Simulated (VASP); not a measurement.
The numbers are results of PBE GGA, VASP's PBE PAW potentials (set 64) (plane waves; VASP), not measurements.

A VASP calculation is set up with these files.

POSCAR:
```
PbI2
1
    2.3256000000    -4.0280580000     0.0000000000
    2.3256000000     4.0280580000     0.0000000000
    0.0000000000     0.0000000000     7.1196000000
Pb I
1 2
Direct
  0.0000000000   0.0000000000   0.0000000000
  0.3333330000   0.6666670000   0.2680000000
  0.6666670000   0.3333330000   0.7320000000
```

**INCAR**
```
! general
SYSTEM  = PbI2
PREC    = Accurate
ENCUT   = 400   ! plane-wave cut-off (eV)
LREAL   = .FALSE.   ! projection in real space or not
LASPH   = .TRUE.   ! aspherical one-centre terms
NBANDS  = 22

! electronic loop
EDIFF   = 1E-6
NELM    = 100
ALGO    = Normal   ! blocked Davidson
LMAXMIX = 4

! smearing
ISMEAR  = 0
SIGMA   = 0.05

! functional
GGA     = PE   ! PBE

! ions
ISIF    = 2

! output
LWAVE   = .FALSE.
LCHARG  = .FALSE.
```

**KPOINTS**
```
Regular mesh
0
gamma
 5 5 3
```

POTCAR, in this order: Pb_d I (PBE.64 set). Program: vasp_std.

The run wrote:

**OSZICAR**
```
       N       E                     dE             d eps       ncg     rms          rms(c)
DAV:   1     0.213184096050E+03    0.21318E+03   -0.10157E+04   528   0.914E+02
DAV:   2     0.108735632130E+02   -0.20231E+03   -0.19396E+03   578   0.256E+02
DAV:   3    -0.811804463624E+01   -0.18992E+02   -0.18786E+02   684   0.887E+01
DAV:   4    -0.880869610872E+01   -0.69065E+00   -0.69020E+00   700   0.214E+01
DAV:   5    -0.882672590723E+01   -0.18030E-01   -0.18029E-01   758   0.275E+00    0.322E+00
DAV:   6    -0.859340529197E+01    0.23332E+00   -0.55633E-01   700   0.430E+00    0.219E+00
DAV:   7    -0.858638170336E+01    0.70236E-02   -0.18985E-01   720   0.184E+00    0.116E+00
DAV:   8    -0.858999424072E+01   -0.36125E-02   -0.23883E-02   600   0.127E+00    0.187E-01
DAV:   9    -0.858981707107E+01    0.17717E-03   -0.42955E-03   660   0.439E-01    0.890E-02
DAV:  10    -0.858997416591E+01   -0.15709E-03   -0.48091E-04   588   0.144E-01    0.318E-02
DAV:  11    -0.859001500158E+01   -0.40836E-04   -0.86770E-05   624   0.479E-02    0.170E-02
DAV:  12    -0.859001307780E+01    0.19238E-05   -0.11967E-05   706   0.190E-02    0.749E-03
DAV:  13    -0.859001330201E+01   -0.22421E-06   -0.20939E-06   576   0.646E-03
   1 F= -.85900133E+01 E0= -.85900133E+01  d E =-.515809E-14
```

OUTCAR:
```
------------------------ aborting loop because EDIFF is reached ----------------------------------------
  FORCE on cell =-STRESS in cart. coord.  units (eV):
  Direction    XX          YY          ZZ          XY          YZ          ZX
  --------------------------------------------------------------------------------------
  Total       -0.0882537     -0.0882537     -0.1075985      0.0000000      0.0000000      0.0000000
  in kB       -1.0600520     -1.0600524     -1.2924100      0.0000000      0.0000000      0.0000000
  external PRESSURE =      -1.1375048 kB  Pullay stress =       0.0000000 kB
  volume of cell :      133.39
      direct lattice vectors                 reciprocal lattice vectors
     2.325600000 -4.028058000  0.000000000     0.214998280 -0.124129295  0.000000000
     2.325600000  4.028058000  0.000000000     0.214998280  0.124129295  0.000000000
     0.000000000  0.000000000  7.119600000     0.000000000  0.000000000  0.140457329
  FREE ENERGIE OF THE ION-ELECTRON SYSTEM (eV)
  ---------------------------------------------------
  free  energy   TOTEN  =        -8.5900133020 eV

  energy  without entropy=       -8.5900133020  energy(sigma->0) =       -8.59001330
```
(Selected blocks of OUTCAR.)

File OUTCAR:
```
 val. band max:        1.9442243702   @ k =   0.0000   0.0000   0.3333

 cond. band min:       4.3703559023   @ k =   0.0000   0.0000   0.3333


 Fermi energy:         2.1981372312

 k-point     1 :       0.0000    0.0000    0.0000
  band No.  band energies     occupation
      1     -14.0848      2.00000
      2     -14.0848      2.00000
      3     -14.0773      2.00000
      4     -14.0714      2.00000
      5     -14.0714      2.00000
      6      -9.8131      2.00000
      7      -9.1899      2.00000
      8      -4.8095      2.00000
      9       0.9721      2.00000
     10       1.2077      2.00000
     11       1.2078      2.00000
     12       1.2695      2.00000
     13       1.2695      2.00000
     14       1.4452      2.00000
     15       4.5766      0.00000
     16       5.3708      0.00000
     17       5.3708      0.00000
     18       8.3644      0.00000
     19       9.5119      0.00000
     20       9.8771      0.00000
     21      10.0051      0.00000
     22      10.0051      0.00000

 k-point     2 :       0.2000   -0.0000    0.0000
  band No.  band energies     occupation
      1     -14.0935      2.00000
      2     -14.0811      2.00000
      3     -14.0753      2.00000
      4     -14.0725      2.00000
      5     -14.0701      2.00000
      6      -9.6648      2.00000
      7      -9.1334      2.00000
      8      -4.9062      2.00000
      9      -0.0493      2.00000
     10       0.5124      2.00000
     11       0.7128      2.00000
     12       1.4582      2.00000
     13       1.5127      2.00000
     14       1.8544      2.00000
     15       4.8695      0.00000
     16       5.3999      0.00000
     17       5.5416      0.00000
     18       8.3100      0.00000
     19       9.1738      0.00000
     20       9.5573      0.00000
     21      10.1819      0.00000
     22      10.6486      0.00000

 k-point     3 :       0.4000   -0.0000    0.0000
  band No.  band energies     occupation
      1     -14.1091      2.00000
...
```

Unless said otherwise, spin-orbit coupling is left out, though it shifts the bands of the heavy elements here.

The compound is PbI2 in the 1T layered structure. The cell was not relaxed at this level. The run is one of a series of settings (NBANDS = 22 against the base run), some of them coarse on purpose.
